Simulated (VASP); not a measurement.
Level of theory: PBEsol GGA, VASP's PBE PAW potentials (set 64) (plane waves; VASP 6.6.1).

VASP ran on this input.

POSCAR:
```
Zr2Cu
1
   -1.5942264344     1.5942264344     5.5236132761
    1.5942264344    -1.5942264344     5.5236132761
    1.5942264344     1.5942264344    -5.5236132761
Zr Cu
2 1
Direct
  0.3464988452   0.3464988452   0.0000000000
  0.6535011548   0.6535011548   0.0000000000
  0.0000000000   0.0000000000   0.0000000000
```

**INCAR**
```
# general
SYSTEM =Zr2Cu
PREC   =Accurate
ENCUT  =400   # plane-wave cut-off (eV)
LREAL  =.False.
LASPH  =.True.   # aspherical one-centre terms

# electronic loop
EDIFF  =1E-6
NELM   =100
ALGO   =Normal   # blocked Davidson
LMAXMIX=4   # l cut-off of mixed one-centre charges

# smearing
ISMEAR =1   # Methfessel-Paxton
SIGMA  =0.1   # width (eV)

# functional
GGA    =PS   # PBEsol

# ions
IBRION =2   # conjugate gradients
NSW    =60
ISIF   =3
EDIFFG =-0.02   # ionic stop

# output
LWAVE  =.False.
LCHARG =.False.
```

**KPOINTS**
```
Automatic mesh
0
Gamma
 12 12 12
0 0 0
```

POTCAR, in this order: Zr_sv Cu (PBE.64 set). Program: vasp_std.

The resulting files:

OSZICAR:
```
       N       E                     dE             d eps       ncg     rms          rms(c)
DAV:   1     0.346996538387E+03    0.34700E+03   -0.15297E+04  6942   0.163E+03
DAV:   2     0.861058533355E+01   -0.33839E+03   -0.33144E+03  7464   0.460E+02
DAV:   3    -0.228109206574E+02   -0.31422E+02   -0.30165E+02 11837   0.129E+02
DAV:   4    -0.257077771615E+02   -0.28969E+01   -0.28592E+01 10536   0.291E+01
DAV:   5    -0.258476274495E+02   -0.13985E+00   -0.13958E+00 10479   0.621E+00    0.243E+01
DAV:   6    -0.303594730617E+02   -0.45118E+01   -0.11522E+02  9350   0.232E+02    0.157E+01
DAV:   7    -0.231756554038E+02    0.71838E+01   -0.25064E+01  9314   0.631E+01    0.612E+00
DAV:   8    -0.247665684809E+02   -0.15909E+01   -0.18373E+01 10988   0.664E+01    0.155E+01
DAV:   9    -0.228744644171E+02    0.18921E+01   -0.18094E+01  9893   0.718E+01    0.228E+00
DAV:  10    -0.228824159119E+02   -0.79515E-02   -0.92793E-01  9435   0.128E+01    0.102E+00
DAV:  11    -0.228932397401E+02   -0.10824E-01   -0.97519E-02  9413   0.553E+00    0.922E-01
DAV:  12    -0.228779853629E+02    0.15254E-01   -0.32218E-02 10017   0.351E+00    0.379E-01
DAV:  13    -0.228782559581E+02   -0.27060E-03   -0.25557E-03 10104   0.318E-01    0.382E-01
DAV:  14    -0.228759292552E+02    0.23267E-02   -0.51768E-03 11656   0.141E+00    0.134E-01
DAV:  15    -0.228756971917E+02    0.23206E-03   -0.92049E-04 11019   0.468E-01    0.461E-02
DAV:  16    -0.228756702122E+02    0.26980E-04   -0.22794E-04  8682   0.264E-01    0.711E-03
DAV:  17    -0.228756720374E+02   -0.18252E-05   -0.23465E-05  7358   0.312E-02    0.607E-03
DAV:  18    -0.228756718328E+02    0.20462E-06   -0.12165E-06  5641   0.198E-02
   1 F= -.22875672E+02 E0= -.22875475E+02  d E =-.228757E+02
       N       E                     dE             d eps       ncg     rms          rms(c)
DAV:   1    -0.228893750608E+02   -0.13703E-01   -0.33323E-01  7705   0.934E+00    0.115E+00
DAV:   2    -0.228891070116E+02    0.26805E-03   -0.18909E-01  9689   0.983E+00    0.795E-01
DAV:   3    -0.228764410837E+02    0.12666E-01   -0.83885E-02 10087   0.624E+00    0.293E-01
DAV:   4    -0.228755168404E+02    0.92424E-03   -0.76280E-03 10838   0.118E+00    0.176E-01
DAV:   5    -0.228755757015E+02   -0.58861E-04   -0.66797E-04  9480   0.295E-01    0.654E-02
DAV:   6    -0.228756350033E+02   -0.59302E-04   -0.35175E-04 12118   0.124E-01    0.263E-02
DAV:   7    -0.228756339678E+02    0.10355E-05   -0.23862E-05  8629   0.733E-02    0.175E-02
DAV:   8    -0.228756390012E+02   -0.50334E-05   -0.52158E-06  7835   0.266E-02    0.492E-03
DAV:   9    -0.228756384987E+02    0.50246E-06   -0.50229E-07  4238   0.941E-03
   2 F= -.22875638E+02 E0= -.22875467E+02  d E =0.333341E-04
       N       E                     dE             d eps       ncg     rms          rms(c)
DAV:   1    -0.228796678410E+02   -0.40288E-02   -0.94930E-02  7692   0.501E+00    0.601E-01
DAV:   2    -0.228793307344E+02    0.33711E-03   -0.49703E-02  9638   0.496E+00    0.415E-01
DAV:   3    -0.228761229507E+02    0.32078E-02   -0.23130E-02  9948   0.336E+00    0.169E-01
DAV:   4    -0.228758065242E+02    0.31643E-03   -0.24097E-03 10924   0.713E-01    0.941E-02
DAV:   5    -0.228758149898E+02   -0.84655E-05   -0.17269E-04  9414   0.134E-01    0.384E-02
DAV:   6    -0.228758218643E+02   -0.68746E-05   -0.10238E-04 12390   0.746E-02    0.107E-02
DAV:   7    -0.228758220838E+02   -0.21943E-06   -0.42295E-06  6954   0.167E-02
   3 F= -.22875822E+02 E0= -.22875637E+02  d E =-.150251E-03
```

OUTCAR:
```
------------------------ aborting loop because EDIFF is reached ----------------------------------------
  FORCE on cell =-STRESS in cart. coord.  units (eV):
  Direction    XX          YY          ZZ          XY          YZ          ZX
  --------------------------------------------------------------------------------------
  Total        0.0347711      0.0347711      0.0371781      0.0000000      0.0000000      0.0000000
  in kB        0.9946277      0.9946277      1.0634794      0.0000000      0.0000000      0.0000000
  external PRESSURE =       1.0175782 kB  Pullay stress =       0.0000000 kB
  volume of cell :       56.01
      direct lattice vectors                 reciprocal lattice vectors
    -1.592853330  1.592853330  5.518958218     0.000000000  0.313902097  0.090596808
     1.592853330 -1.592853330  5.518958218     0.313902097  0.000000000  0.090596808
     1.592853330  1.592853330 -5.518958218     0.313902097  0.313902097  0.000000000
  FREE ENERGIE OF THE ION-ELECTRON SYSTEM (eV)
  ---------------------------------------------------
  free  energy   TOTEN  =       -22.8758220838 eV

  energy  without entropy=      -22.8752679661  energy(sigma->0) =      -22.87563738

 reached required accuracy - stopping structural energy minimisation
```
(Selected blocks of OUTCAR.)

CONTCAR:
```
Zr2Cu
   1.00000000000000
    -1.5928533298133449    1.5928533298133449    5.5189582177687848
     1.5928533298133449   -1.5928533298133449    5.5189582177687848
     1.5928533298133449    1.5928533298133449   -5.5189582177687848
  Zr              Cu
     2     1
Direct
     0.3464619867229268    0.3464619867229268    0.0000000000000000
     0.6535380132770732    0.6535380132770732    0.0000000000000000
     0.0000000000000000    0.0000000000000000    0.0000000000000000
```

The structure comes from a computed database's Zr2Cu entry (I4/mmm); how it stands against other phases isn't given here. This run relaxes it. Symmetry was kept, so distortions that lower it aren't found. The start is the result of an earlier pass. The electron count is odd and the run is not spin-polarised, which forces a metal.
